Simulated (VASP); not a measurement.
```
CELL_PARAMETERS angstrom
      0.00000     3.27541     3.27541
      3.27541     0.00000     3.27541
      3.27541     3.27541     0.00000
ATOMIC_POSITIONS crystal
  Ga 0.25000 0.25000 0.25000
  Ga 0.75000 0.75000 0.75000
  Ga 0.50000 0.50000 0.50000
  Au 0.00000 0.00000 0.00000
```

Level of theory: PBEsol GGA with spin-orbit coupling, VASP's PBE PAW potentials (set 64) (plane waves; VASP). Settings: 400 eV cut-off, 7×7×7 Γ-centred mesh, Gaussian smearing of 0.050 eV, potentials Ga_d Au.

Question: The job: Ga3Au (space group Fm-3m), 4 atoms, PBEsol+SOC, static run followed by bands along six high-symmetry segments (8 k-points each), 400 eV, 7×7×7 Γ-centred mesh. Roughly how much core time does it take on a busy server core?

Answer: About 8 core-minutes (one run on a shared machine, a rough figure). It had 20 irreducible k-points on the mesh besides those of the band path, 60 bands, up to 2598 plane-wave coefficients per band (both spinor components) and 14 electronic steps.

The structure comes from a computed database's Ga3Au entry (Fm-3m); how it stands against other phases isn't given here. It was relaxed first, which changed the volume by -5 %.
